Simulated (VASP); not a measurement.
# Cd3HgTe4 (P-43m) in VASP: single point with r2SCAN

Aim: the single point of Cd3HgTe4 with r2SCAN.

Program: VASP 6.6.1. These are calculated values, not measurements. Logs are shortened: lines on timing, memory, paths and dates and some standing lists are left out, and cuts for length are marked.

**1. The cell of the first run**

Symmetry: P-43m, No. 215, cubic system. The conventional cell has a = 6.563 Å, b = 6.563 Å, c = 6.563 Å, α = 90.00°, β = 90.00°, γ = 90.00°. Around Cd (site symmetry -42m) lie 4 Te at 2.84 Å. Hg (site symmetry -43m) is surrounded by 4 Te at 2.85 Å. Te (site symmetry 3m) has 3 Cd at 2.84 Å and 1 Hg at 2.85 Å as nearest neighbours.

The cell was built by a generator and needn't be a form met in nature.

**2. Single point, r2SCAN (cell and atoms relaxed tightly for phonons)**

File POSCAR:

```
Cd3HgTe4
1.0
    6.5626008903      0.0000000000      0.0000000000
    0.0000000000      6.5626008903      0.0000000000
    0.0000000000      0.0000000000      6.5626008903
Cd Hg Te
3 1 4
Direct
    0.0000000000      0.0000000000      0.5000000000
    0.0000000000      0.5000000000      0.0000000000
    0.5000000000      0.0000000000      0.0000000000
    0.5000000000      0.5000000000      0.5000000000
    0.2493123808      0.2493123808      0.7506876192
    0.2493123808      0.7506876192      0.2493123808
    0.7506876192      0.2493123808      0.2493123808
    0.7506876192      0.7506876192      0.7506876192
```

File INCAR.step1:

```
SYSTEM = Cd3HgTe4
ALGO = Normal
EDIFF = 1E-4
ENCUT = 520
GGA = PE
ISMEAR = 0
LASPH = .True.
LCHARG = .False.
LREAL = .False.
LWAVE = .True.
NBANDS = 46
NELM = 60
PREC = Accurate
SIGMA = 0.01
```

File INCAR.step2:

```
SYSTEM = Cd3HgTe4
ALGO = Normal
EDIFF = 1E-7
ENCUT = 520
ISIF = 2
ISMEAR = 0
ISTART = 1
LASPH = .True.
LCHARG = .False.
LMIXTAU = .True.
LREAL = .False.
LWAVE = .False.
METAGGA = R2SCAN
NBANDS = 46
NELM = 60
PREC = Accurate
SIGMA = 0.01
```

File KPOINTS:

```
k-points
0
Gamma
  4 4 4
  0 0 0
```

Potentials or basis: VASP PAW PBE potentials, release 64 (Cd, Hg, Te).

Command:

```bash
> cat potpaw_PBE.64/Cd/POTCAR potpaw_PBE.64/Hg/POTCAR potpaw_PBE.64/Te/POTCAR > POTCAR
> cp INCAR.step1 INCAR
> mpirun -np 1 vasp_std > vasp.out
> cp INCAR.step2 INCAR
> mpirun -np 1 vasp_std > vasp.out
```

OUTCAR:

```text
SYSTEM = Cd3HgTe4
   EDIFF = 1E-7
   ENCUT = 520
   ISIF = 2
   ISMEAR = 0
   ISTART = 1
   LASPH = .True.
   LREAL = .False.
   METAGGA = R2SCAN
   NELM = 60
   PREC = Accurate

 ion  position               nearest neighbor table
   1  0.000  0.000  0.500-   5 2.84   6 2.84   7 2.84   8 2.84
   2  0.000  0.500  0.000-   5 2.84   6 2.84   7 2.84   8 2.84
   3  0.500  0.000  0.000-   5 2.84   6 2.84   7 2.84   8 2.84
   4  0.500  0.500  0.500-   5 2.85   6 2.85   7 2.85   8 2.85
   5  0.249  0.249  0.751-   1 2.84   2 2.84   3 2.84   4 2.85
   6  0.249  0.751  0.249-   1 2.84   2 2.84   3 2.84   4 2.85
   7  0.751  0.249  0.249-   1 2.84   2 2.84   3 2.84   4 2.85
   8  0.751  0.751  0.751-   1 2.84   2 2.84   3 2.84   4 2.85

  LATTYP: Found a simple cubic cell.
 ALAT       =     6.5626008903

  Lattice vectors:

 A1 = (   6.5626008903,   0.0000000000,   0.0000000000)
 A2 = (   0.0000000000,   6.5626008903,   0.0000000000)
 A3 = (   0.0000000000,   0.0000000000,   6.5626008903)

Analysis of symmetry for initial positions (statically):
=====================================================================
 Subroutine PRICEL returns:
 Original cell was already a primitive cell.

 Routine SETGRP: Setting up the symmetry group for a
 simple cubic supercell.

 Subroutine GETGRP returns: Found 24 space group operations
 (whereof 24 operations were pure point group operations)
 out of a pool of 48 trial point group operations.

The static configuration has the point symmetry T_d .

Analysis of symmetry for dynamics (positions and initial velocities):
=====================================================================
 Subroutine PRICEL returns:
 Original cell was already a primitive cell.

 Routine SETGRP: Setting up the symmetry group for a
 simple cubic supercell.

 Subroutine GETGRP returns: Found 24 space group operations
 (whereof 24 operations were pure point group operations)
 out of a pool of 48 trial point group operations.

The dynamic configuration has the point symmetry T_d .

 Subroutine INISYM returns: Found 24 space group operations
 (whereof 24 operations are pure point group operations),
 and found     1 'primitive' translations

----------------------------------------------------------------------------------------

                                     Primitive cell

  volume of cell :     282.6363

  direct lattice vectors                    reciprocal lattice vectors
     6.562600890  0.000000000  0.000000000     0.152378610  0.000000000  0.000000000
     0.000000000  6.562600890  0.000000000     0.000000000  0.152378610  0.000000000
     0.000000000  0.000000000  6.562600890     0.000000000  0.000000000  0.152378610

  length of vectors
     6.562600890  6.562600890  6.562600890     0.152378610  0.152378610  0.152378610

  position of ions in fractional coordinates (direct lattice)
     0.000000000  0.000000000  0.500000000
     0.000000000  0.500000000  0.000000000
     0.500000000  0.000000000  0.000000000
     0.500000000  0.500000000  0.500000000
     0.249312381  0.249312381  0.750687619
     0.249312381  0.750687619  0.249312381
     0.750687619  0.249312381  0.249312381
     0.750687619  0.750687619  0.750687619

  ion indices of the primitive-cell ions
   primitive index   ion index
                 1           1
                 2           2
                 3           3
                 4           4
                 5           5
                 6           6
                 7           7
                 8           8

----------------------------------------------------------------------------------------

 KPOINTS: k-points

Automatic generation of k-mesh.
 Grid dimensions read from file:
 generate k-points for:    4    4    4

 Generating k-lattice:

  Cartesian coordinates                     Fractional coordinates (reciprocal lattice)
     0.038094652  0.000000000  0.000000000     0.250000000  0.000000000  0.000000000
     0.000000000  0.038094652  0.000000000     0.000000000  0.250000000  0.000000000
     0.000000000  0.000000000  0.038094652     0.000000000  0.000000000  0.250000000

  Length of vectors
     0.038094652  0.038094652  0.038094652

  Shift w.r.t. Gamma in fractional coordinates (k-lattice)
     0.000000000  0.000000000  0.000000000

 Subroutine IBZKPT returns following result:
 ===========================================

 Found     10 irreducible k-points:

 Following reciprocal coordinates:
            Coordinates               Weight
  0.000000  0.000000  0.000000      1.000000
  0.250000  0.000000  0.000000      6.000000
  0.500000  0.000000  0.000000      3.000000
  0.250000  0.250000  0.000000     12.000000
  0.500000  0.250000  0.000000     12.000000
  0.500000  0.500000  0.000000      3.000000
  0.250000  0.250000  0.250000      8.000000
  0.500000  0.250000  0.250000     12.000000
  0.500000  0.500000  0.250000      6.000000
  0.500000  0.500000  0.500000      1.000000
   k-points           NKPTS =     10   k-points in BZ     NKDIM =     10   number of bands    NBANDS=     46
   number of dos      NEDOS =    301   number of ions     NIONS =      8
   total plane-waves  NPLWV = 125000
   dimension x,y,z NGX =    50 NGY =   50 NGZ =   50
   dimension x,y,z NGXF=   100 NGYF=  100 NGZF=  100
   ions per type =               3   1   4
   NGX,Y,Z   is equivalent  to a cutoff of  12.67, 12.67, 12.67 a.u.
   NGXF,Y,Z  is equivalent  to a cutoff of  25.33, 25.33, 25.33 a.u.
 SYSTEM =  Cd3HgTe4
   PREC   = accura    normal or accurate (medium, high low for compatibility)
   ISTART =      1    job   : 0-new  1-cont  2-samecut
   ICHARG =      0    charge: 1-file 2-atom 10-const
   ISPIN  =      1    spin polarized calculation?
   LNONCOLLINEAR =      F non collinear calculations
   LSORBIT =      F    spin-orbit coupling
   LASPH  =      T    aspherical Exc in radial PAW
   ENCUT  =  520.0 eV  38.22 Ry    6.18 a.u.  12.20 12.20 12.20*2*pi/ulx,y,z
   NELM   =     60;   NELMIN=  2; NELMDL=  0     # of ELM steps
   EDIFF  = 0.1E-06   stopping-criterion for ELM
   LREAL  =      F    real-space projection
   EDIFFG = 0.1E-05   stopping-criterion for IOM
   NSW    =      0    number of steps for IOM
   IBRION =     -1    ionic relax: 0-MD 1-quasi-New 2-CG
   NFREE  =      0    steps in history (QN), initial steepest desc. (CG)
   ISIF   =      2    stress and relaxation
   ISYM   =      2    0-nonsym 1-usesym 2-fastsym
   POTIM  = 0.5000    time-step for ionic-motion
   TEBEG  =    0.0;   TEEND  =   0.0 temperature during run
   PSTRESS=    0.0 pullay stress
   NELECT =      72.0000    total number of electrons
   NUPDOWN=      -1.0000    fix difference up-down
   EMIN   =  10.00;   EMAX   =-10.00  energy-range for DOS
   EFERMI =   0.00;   METHOD = LEGACY
   ISMEAR =     0;   SIGMA  =   0.01  broadening in eV -4-tet -1-fermi 0-gaus
   EFERMI_NEDOS =   21; number of points for ismear=-14 and -15
   IALGO  =     38    algorithm
   IMIX   =      4    mixing-type and parameters
     AMIX     =   0.40;   BMIX     =  1.00
     AMIX_MAG =   1.60;   BMIX_MAG =  1.00
  volume/ion in A,a.u.               =      35.33       238.42
  Fermi-wavevector in a.u.,A,eV,Ry     =   1.037790  1.961140 14.653597  1.077009
  Thomas-Fermi vector in A             =   2.172245
   LORBIT       =      0    0 simple, 1 ext, 2 COOP (PROOUT), +10 PAW based schemes
   METAGGA = R2SCAN    functional components
   LHFCALC =     F    Hartree Fock is set to
   AEXX    =    0.0000 exact exchange contribution
   IVDW    =     0    specifies the selected vdW correction
   LEPSILON=     F    determine dielectric tensor
   LRPA    =     F    only Hartree local field effects (RPA)
 non-spin polarized calculation
 Gauss-broadening in eV      SIGMA  =   0.01
  energy-cutoff  :      520.00
  volume of cell :      282.64
 maximum number of plane-waves:      7664
 NGX is ok and might be reduce to    50
   NGX = 25   NGY = 25   NGZ = 25

 number of electron      72.0000040 magnetization

 Free energy of the ion-electron system (eV)
  ---------------------------------------------------
  ext. energy  EPLUGINS =         0.00000000
  ---------------------------------------------------
  free energy    TOTEN  =      -215.06978762 eV

  energy without entropy =     -215.06978762  energy(sigma->0) =     -215.06978762

 E-fermi :   1.9915     XC(G=0):  -8.9727

 val. band max:        1.9218759480   @ k =   0.0000   0.0000   0.0000
 cond. band min:       2.5994307622   @ k =   0.0000   0.0000   0.0000
 fundamental gap:      0.6775548143
 Fermi energy:         1.9915383680

 k-point     1 :       0.0000    0.0000    0.0000
  band No.  band energies     occupation
      1      -9.5823      2.00000
      2      -9.0316      2.00000
      3      -9.0316      2.00000
      4      -9.0316      2.00000
      5      -6.5888      2.00000
      6      -6.5888      2.00000
[... 38 lines left out ...]
     45       6.8767      0.00000
     46       6.8767      0.00000

 k-point     2 :       0.2500    0.0000    0.0000
  band No.  band energies     occupation
      1      -9.5025      2.00000
      2      -9.1091      2.00000
      3      -9.0323      2.00000
      4      -9.0323      2.00000
      5      -6.5784      2.00000
      6      -6.5784      2.00000
[... 38 lines left out ...]
     45       7.4384      0.00000
     46       7.4384      0.00000

 k-point     3 :       0.5000    0.0000    0.0000
  band No.  band energies     occupation
      1      -9.3342      2.00000
      2      -9.2756      2.00000
      3      -9.0330      2.00000
      4      -9.0330      2.00000
      5      -6.5585      2.00000
      6      -6.5585      2.00000
[... 332 lines left out ...]
     45       7.6858      0.00000
     46       7.7470      0.00000

 k-point    10 :       0.5000    0.5000    0.5000
  band No.  band energies     occupation
      1      -9.2115      2.00000
      2      -9.1466      2.00000
      3      -9.1466      2.00000
      4      -9.1466      2.00000
      5      -6.5725      2.00000
      6      -6.5725      2.00000
[... 38 lines left out ...]
     45       7.4729      0.00000
     46       7.4729      0.00000

------------------------ aborting loop because EDIFF is reached ----------------------------------------

  FORCE on cell =-STRESS in cart. coord.  units (eV):
  Direction    XX          YY          ZZ          XY          YZ          ZX
  --------------------------------------------------------------------------------------
  -------------------------------------------------------------------------------------
  Total        0.1128903      0.1128903      0.1128903     -0.0000000      0.0000000     -0.0000000
  in kB        0.6399397      0.6399397      0.6399397     -0.0000000      0.0000000     -0.0000000
  external PRESSURE =       0.6399397 kB  Pullay stress =       0.0000000 kB

 VOLUME and BASIS-vectors are now :
 -----------------------------------------------------------------------------
  energy-cutoff  :      520.00
  volume of cell :      282.64
      direct lattice vectors                 reciprocal lattice vectors
     6.562600890  0.000000000  0.000000000     0.152378610  0.000000000  0.000000000
     0.000000000  6.562600890  0.000000000     0.000000000  0.152378610  0.000000000
     0.000000000  0.000000000  6.562600890     0.000000000  0.000000000  0.152378610

 POSITION                                       TOTAL-FORCE (eV/Angst)
 -----------------------------------------------------------------------------------
      0.00000      0.00000      3.28130        -0.000000      0.000000     -0.000000
      0.00000      3.28130      0.00000        -0.000000     -0.000000     -0.000000
      3.28130      0.00000      0.00000        -0.000000      0.000000     -0.000000
      3.28130      3.28130      3.28130        -0.000000     -0.000000     -0.000000
      1.63614      1.63614      4.92646         0.000164      0.000164     -0.000164
      1.63614      4.92646      1.63614         0.000164     -0.000164      0.000164
      4.92646      1.63614      1.63614        -0.000164      0.000164      0.000164
      4.92646      4.92646      4.92646        -0.000164     -0.000164     -0.000164
 -----------------------------------------------------------------------------------
    total drift:                                0.000000      0.000000     -0.000000

  FREE ENERGIE OF THE ION-ELECTRON SYSTEM (eV)
  ---------------------------------------------------
  free  energy   TOTEN  =      -215.0697876165 eV

  energy  without entropy=     -215.0697876165  energy(sigma->0) =     -215.06978762
```

Wall time 5.4 min (1 thread of Intel Xeon Platinum 8488C (Sapphire Rapids), shared host); peak memory 0.45 GiB.

Results:

* Free energy: -215.0698 eV
* Pressure: 0.1 GPa
* Band gap on the k mesh: 0.68 eV, direct

Caveat: the PAW data sets were made with another functional, which shifts forces and pressure a little; spin-orbit coupling is left out, which moves the levels of the heavy elements.
